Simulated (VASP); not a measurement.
# LaGaS3 (Pm-3m) in VASP: relaxation of cell and atoms with PBEsol

Aim: the relaxation of cell and atoms of LaGaS3 with PBEsol.

Program: VASP 6.6.1. These are calculated values, not measurements. Logs are shortened: lines on timing, memory, paths and dates and some standing lists are left out, and cuts for length are marked.

## Step 1: The cell of the first run

Symmetry: Pm-3m, No. 221, cubic system. The conventional cell has a = 4.679 Å, b = 4.679 Å, c = 4.679 Å, α = 90.00°, β = 90.00°, γ = 90.00°. La (site symmetry m-3m) has 12 S at 3.31 Å and 8 Ga at 4.05 Å within 4.4 Å. Within 3.1 Å of Ga (site symmetry m-3m) lie 6 S at 2.34 Å. S (site symmetry 4/mmm) has 2 Ga at 2.34 Å within 3.1 Å.

## Step 2: Relaxation of cell and atoms, PBEsol

The input, INCAR:

```
ALGO = Normal
EDIFF = 1E-7
EDIFFG = -0.01
ENCUT = 500
GGA = PS
GGA_COMPAT = False
IBRION = 2
ISIF = 3
ISMEAR = 0
LASPH = True
LCHARG = False
LMAXMIX = 6
LREAL = False
LWAVE = False
NELM = 200
NELMIN = 4
NSW = 60
PREC = Accurate
SIGMA = 0.02
```

The input, KPOINTS:

```
k-points
0
Gamma
  5 5 5
```

The input, POSCAR:

```
LaGaS3
1.0
    4.6792023346      0.0000000000      0.0000000000
    0.0000000000      4.6792023346      0.0000000000
    0.0000000000      0.0000000000      4.6792023346
La Ga S
1 1 3
Direct
    0.0000000000      0.0000000000      0.0000000000
    0.5000000000      0.5000000000      0.5000000000
    0.5000000000      0.5000000000      0.0000000000
    0.0000000000      0.5000000000      0.5000000000
    0.5000000000      0.0000000000      0.5000000000
```

Potentials or basis: VASP PAW PBE potentials, release 64 (La, Ga_d, S).

Command:

```
> cat potpaw_PBE.64/La/POTCAR potpaw_PBE.64/Ga_d/POTCAR potpaw_PBE.64/S/POTCAR > POTCAR
> mpirun -np 1 vasp_std > vasp.out
```

OUTCAR:

```text
EDIFF = 1E-7
   EDIFFG = -0.01
   ENCUT = 500
   GGA = PS
   IBRION = 2
   ISIF = 3
   ISMEAR = 0
   LASPH = True
   LREAL = False
   NELM = 200
   NELMIN = 4
   NSW = 60
   PREC = Accurate

 ion  position               nearest neighbor table
   1  0.000  0.000  0.000-
   2  0.500  0.500  0.500-   3 2.34   4 2.34   5 2.34   3 2.34   5 2.34   4 2.34
   3  0.500  0.500  0.000-   2 2.34   2 2.34
   4  0.000  0.500  0.500-   2 2.34   2 2.34
   5  0.500  0.000  0.500-   2 2.34   2 2.34

  LATTYP: Found a simple cubic cell.
 ALAT       =     4.6792023346

  Lattice vectors:

 A1 = (   4.6792023346,   0.0000000000,   0.0000000000)
 A2 = (   0.0000000000,   4.6792023346,   0.0000000000)
 A3 = (   0.0000000000,   0.0000000000,   4.6792023346)

Analysis of symmetry for initial positions (statically):
=====================================================================
 Subroutine PRICEL returns:
 Original cell was already a primitive cell.

 Routine SETGRP: Setting up the symmetry group for a
 simple cubic supercell.

 Subroutine GETGRP returns: Found 48 space group operations
 (whereof 48 operations were pure point group operations)
 out of a pool of 48 trial point group operations.

The static configuration has the point symmetry O_h .

Analysis of symmetry for dynamics (positions and initial velocities):
=====================================================================
 Subroutine PRICEL returns:
 Original cell was already a primitive cell.

 Routine SETGRP: Setting up the symmetry group for a
 simple cubic supercell.

 Subroutine GETGRP returns: Found 48 space group operations
 (whereof 48 operations were pure point group operations)
 out of a pool of 48 trial point group operations.

The dynamic configuration has the point symmetry O_h .

 Subroutine INISYM returns: Found 48 space group operations
 (whereof 48 operations are pure point group operations),
 and found     1 'primitive' translations

----------------------------------------------------------------------------------------

                                     Primitive cell

  volume of cell :     102.4508

  direct lattice vectors                    reciprocal lattice vectors
     4.679202335  0.000000000  0.000000000     0.213711639  0.000000000  0.000000000
     0.000000000  4.679202335  0.000000000     0.000000000  0.213711639  0.000000000
     0.000000000  0.000000000  4.679202335     0.000000000  0.000000000  0.213711639

  length of vectors
     4.679202335  4.679202335  4.679202335     0.213711639  0.213711639  0.213711639

  position of ions in fractional coordinates (direct lattice)
     0.000000000  0.000000000  0.000000000
     0.500000000  0.500000000  0.500000000
     0.500000000  0.500000000  0.000000000
     0.000000000  0.500000000  0.500000000
     0.500000000  0.000000000  0.500000000

  ion indices of the primitive-cell ions
   primitive index   ion index
                 1           1
                 2           2
                 3           3
                 4           4
                 5           5

----------------------------------------------------------------------------------------

 KPOINTS: k-points

Automatic generation of k-mesh.
 Grid dimensions read from file:
 generate k-points for:    5    5    5

 Generating k-lattice:

  Cartesian coordinates                     Fractional coordinates (reciprocal lattice)
     0.042742328  0.000000000  0.000000000     0.200000000  0.000000000  0.000000000
     0.000000000  0.042742328  0.000000000     0.000000000  0.200000000  0.000000000
     0.000000000  0.000000000  0.042742328     0.000000000  0.000000000  0.200000000

  Length of vectors
     0.042742328  0.042742328  0.042742328

  Shift w.r.t. Gamma in fractional coordinates (k-lattice)
     0.000000000  0.000000000  0.000000000

 Subroutine IBZKPT returns following result:
 ===========================================

 Found     10 irreducible k-points:

 Following reciprocal coordinates:
            Coordinates               Weight
  0.000000  0.000000  0.000000      1.000000
  0.200000  0.000000  0.000000      6.000000
  0.400000  0.000000  0.000000      6.000000
  0.200000  0.200000  0.000000     12.000000
  0.400000  0.200000  0.000000     24.000000
  0.400000  0.400000  0.000000     12.000000
  0.200000  0.200000  0.200000      8.000000
  0.400000  0.200000  0.200000     24.000000
  0.400000  0.400000  0.200000     24.000000
  0.400000  0.400000  0.400000      8.000000
   k-points           NKPTS =     10   k-points in BZ     NKDIM =     10   number of bands    NBANDS=     25
   number of dos      NEDOS =    301   number of ions     NIONS =      5
   total plane-waves  NPLWV =  46656
   dimension x,y,z NGX =    36 NGY =   36 NGZ =   36
   dimension x,y,z NGXF=    72 NGYF=   72 NGZF=   72
   ions per type =               1   1   3
   NGX,Y,Z   is equivalent  to a cutoff of  12.79, 12.79, 12.79 a.u.
   NGXF,Y,Z  is equivalent  to a cutoff of  25.58, 25.58, 25.58 a.u.
 SYSTEM =  unknown system
   PREC   = accura    normal or accurate (medium, high low for compatibility)
   ISTART =      0    job   : 0-new  1-cont  2-samecut
   ICHARG =      2    charge: 1-file 2-atom 10-const
   ISPIN  =      1    spin polarized calculation?
   LNONCOLLINEAR =      F non collinear calculations
   LSORBIT =      F    spin-orbit coupling
   LASPH  =      T    aspherical Exc in radial PAW
   ENCUT  =  500.0 eV  36.75 Ry    6.06 a.u.   8.53  8.53  8.53*2*pi/ulx,y,z
   NELM   =    200;   NELMIN=  4; NELMDL= -5     # of ELM steps
   EDIFF  = 0.1E-06   stopping-criterion for ELM
   LREAL  =      F    real-space projection
   EDIFFG = -.1E-01   stopping-criterion for IOM
   NSW    =     60    number of steps for IOM
   IBRION =      2    ionic relax: 0-MD 1-quasi-New 2-CG
   NFREE  =      1    steps in history (QN), initial steepest desc. (CG)
   ISIF   =      3    stress and relaxation
   ISYM   =      2    0-nonsym 1-usesym 2-fastsym
   POTIM  = 0.5000    time-step for ionic-motion
   TEBEG  =    0.0;   TEEND  =   0.0 temperature during run
   PSTRESS=    0.0 pullay stress
   NELECT =      42.0000    total number of electrons
   NUPDOWN=      -1.0000    fix difference up-down
   EMIN   =  10.00;   EMAX   =-10.00  energy-range for DOS
   EFERMI =   0.00;   METHOD = LEGACY
   ISMEAR =     0;   SIGMA  =   0.02  broadening in eV -4-tet -1-fermi 0-gaus
   EFERMI_NEDOS =   21; number of points for ismear=-14 and -15
   IALGO  =     38    algorithm
   IMIX   =      4    mixing-type and parameters
     AMIX     =   0.40;   BMIX     =  1.00
     AMIX_MAG =   1.60;   BMIX_MAG =  1.00
  volume/ion in A,a.u.               =      20.49       138.27
  Fermi-wavevector in a.u.,A,eV,Ry     =   1.216147  2.298185 20.123203  1.479014
  Thomas-Fermi vector in A             =   2.351511
   LORBIT       =      0    0 simple, 1 ext, 2 COOP (PROOUT), +10 PAW based schemes
   GGA     = PS    functional components
   LHFCALC =     F    Hartree Fock is set to
   AEXX    =    0.0000 exact exchange contribution
   IVDW    =     0    specifies the selected vdW correction
   LEPSILON=     F    determine dielectric tensor
   LRPA    =     F    only Hartree local field effects (RPA)
 conjugate gradient relaxation of ions
 non-spin polarized calculation
 Gauss-broadening in eV      SIGMA  =   0.02
  energy-cutoff  :      500.00
  volume of cell :      102.45
 maximum number of plane-waves:      2620
 NGX is ok and might be reduce to    36
   NGX = 17   NGY = 17   NGZ = 17

 number of electron      41.9999992 magnetization

 Free energy of the ion-electron system (eV)
  ---------------------------------------------------
  ext. energy  EPLUGINS =         0.00000000
  ---------------------------------------------------
  free energy    TOTEN  =       -27.48302192 eV

  energy without entropy =      -27.48263727  energy(sigma->0) =      -27.48282960

 E-fermi :   6.5950     XC(G=0): -10.5337

 val. band max:        6.5476476616   @ k =   0.4000   0.4000   0.2000
 cond. band min:       6.6112051646   @ k =   0.4000   0.4000   0.4000
 fundamental gap:      0.0635575029
 Fermi energy:         6.5950314281

 k-point     1 :       0.0000    0.0000    0.0000
  band No.  band energies     occupation
      1     -26.2024      2.00000
      2      -9.7860      2.00000
      3      -9.7860      2.00000
      4      -9.7860      2.00000
      5      -8.2703      2.00000
      6      -8.2703      2.00000
[... 17 lines left out ...]
     24       8.0151      0.00000
     25       8.6158      0.00000

 k-point     2 :       0.2000    0.0000    0.0000
  band No.  band energies     occupation
      1     -26.2009      2.00000
      2      -9.8869      2.00000
      3      -9.7803      2.00000
      4      -9.7803      2.00000
      5      -8.2690      2.00000
      6      -8.2265      2.00000
[... 17 lines left out ...]
     24       8.4969      0.00000
     25       8.5773      0.00000

 k-point     3 :       0.4000    0.0000    0.0000
  band No.  band energies     occupation
      1     -26.1984      2.00000
      2     -10.0308      2.00000
      3      -9.7711      2.00000
      4      -9.7711      2.00000
      5      -8.2669      2.00000
      6      -8.1583      2.00000
[... 17 lines left out ...]
     24       8.6176      0.00000
     25       8.6219      0.00000

 k-point     4 :       0.2000    0.2000    0.0000
  band No.  band energies     occupation
      1     -26.1994      2.00000
      2      -9.8925      2.00000
      3      -9.8424      2.00000
      4      -9.7745      2.00000
      5      -8.2500      2.00000
      6      -8.2010      2.00000
[... 17 lines left out ...]
     24       8.4800      0.00000
     25       8.5917      0.00000

 k-point     5 :       0.4000    0.2000    0.0000
  band No.  band energies     occupation
      1     -26.1969      2.00000
      2      -9.9972      2.00000
      3      -9.8356      2.00000
      4      -9.7651      2.00000
      5      -8.2455      2.00000
      6      -8.1363      2.00000
[... 17 lines left out ...]
     24       8.5897      0.00000
     25       8.6180      0.00000

 k-point     6 :       0.4000    0.4000    0.0000
  band No.  band energies     occupation
      1     -26.1945      2.00000
      2      -9.9467      2.00000
      3      -9.9295      2.00000
      4      -9.7553      2.00000
      5      -8.2367      2.00000
      6      -8.0766      2.00000
[... 17 lines left out ...]
     24       8.6047      0.00000
     25       8.6366      0.00000

 k-point     7 :       0.2000    0.2000    0.2000
  band No.  band energies     occupation
      1     -26.1979      2.00000
      2      -9.8917      2.00000
      3      -9.8300      2.00000
      4      -9.8300      2.00000
      5      -8.2025      2.00000
      6      -8.2025      2.00000
[... 17 lines left out ...]
     24       8.4701      0.00000
     25       8.6226      0.00000

 k-point     8 :       0.4000    0.2000    0.2000
  band No.  band energies     occupation
      1     -26.1954      2.00000
      2      -9.9676      2.00000
      3      -9.8356      2.00000
      4      -9.8096      2.00000
      5      -8.2050      2.00000
      6      -8.1280      2.00000
[... 17 lines left out ...]
     24       8.5639      0.00000
     25       8.6203      0.00000

 k-point     9 :       0.4000    0.4000    0.2000
  band No.  band energies     occupation
      1     -26.1931      2.00000
      2      -9.9233      2.00000
      3      -9.9076      2.00000
      4      -9.8012      2.00000
      5      -8.1772      2.00000
      6      -8.0775      2.00000
[... 17 lines left out ...]
     24       8.6033      0.00000
     25       8.6324      0.00000

 k-point    10 :       0.4000    0.4000    0.4000
  band No.  band energies     occupation
      1     -26.1908      2.00000
      2      -9.8869      2.00000
      3      -9.8714      2.00000
      4      -9.8714      2.00000
      5      -8.0789      2.00000
      6      -8.0789      2.00000
[... 17 lines left out ...]
     24       8.5623      0.00000
     25       8.5984      0.00000

------------------------ aborting loop because EDIFF is reached ----------------------------------------

  FORCE on cell =-STRESS in cart. coord.  units (eV):
  Direction    XX          YY          ZZ          XY          YZ          ZX
  --------------------------------------------------------------------------------------
  -------------------------------------------------------------------------------------
  Total       -0.0220940     -0.0220940     -0.0220940     -0.0000000     -0.0000000      0.0000000
  in kB       -0.3455168     -0.3455168     -0.3455168     -0.0000000     -0.0000000      0.0000000
  external PRESSURE =      -0.3455168 kB  Pullay stress =       0.0000000 kB

 VOLUME and BASIS-vectors are now :
 -----------------------------------------------------------------------------
  energy-cutoff  :      500.00
  volume of cell :      102.45
      direct lattice vectors                 reciprocal lattice vectors
     4.679202335  0.000000000  0.000000000     0.213711639  0.000000000  0.000000000
     0.000000000  4.679202335  0.000000000     0.000000000  0.213711639  0.000000000
     0.000000000  0.000000000  4.679202335     0.000000000  0.000000000  0.213711639

 POSITION                                       TOTAL-FORCE (eV/Angst)
 -----------------------------------------------------------------------------------
      0.00000      0.00000      0.00000         0.000000      0.000000      0.000000
      2.33960      2.33960      2.33960         0.000000      0.000000      0.000000
      2.33960      2.33960      0.00000         0.000000      0.000000      0.000000
      0.00000      2.33960      2.33960         0.000000      0.000000      0.000000
      2.33960      0.00000      2.33960         0.000000      0.000000      0.000000
 -----------------------------------------------------------------------------------
    total drift:                                0.000000      0.000000      0.000000

  FREE ENERGIE OF THE ION-ELECTRON SYSTEM (eV)
  ---------------------------------------------------
  free  energy   TOTEN  =       -27.4830219223 eV

  energy  without entropy=      -27.4826372707  energy(sigma->0) =      -27.48282960

 reached required accuracy - stopping structural energy minimisation
```

It took 52 s on 1 thread of Intel Xeon 8481C, shared host; peak memory 0.22 GiB.

Results:

* Free energy: -27.4830 eV
* Pressure after relaxing: 0.0 GPa
* Band gap on the k mesh: zero (bands 21 and 22 overlap by 0.41 eV)

Final structure:
```cif
data_structure
_symmetry_space_group_name_H-M 'P 1'
_symmetry_Int_Tables_number 1
_cell_length_a 4.6792
_cell_length_b 4.6792
_cell_length_c 4.6792
_cell_angle_alpha 90.000
_cell_angle_beta 90.000
_cell_angle_gamma 90.000
_cell_volume 102.45
loop_
_atom_site_label
_atom_site_type_symbol
_atom_site_fract_x
_atom_site_fract_y
_atom_site_fract_z
_atom_site_occupancy
La1 La 0.00000 0.00000 0.00000 1
Ga1 Ga 0.50000 0.50000 0.50000 1
S1 S 0.50000 0.50000 0.00000 1
S2 S 0.00000 0.50000 0.50000 1
S3 S 0.50000 0.00000 0.50000 1
```

Caveat: the relaxation stopped at its first step, so nothing moved; semilocal functionals underestimate gaps, and a narrow one can read as zero; the PAW data sets were made with another functional, which shifts forces and pressure a little; spin-orbit coupling is left out, which moves the levels of the heavy elements.

The gap in the log of VASP goes by the Fermi energy; the results here count the filled bands.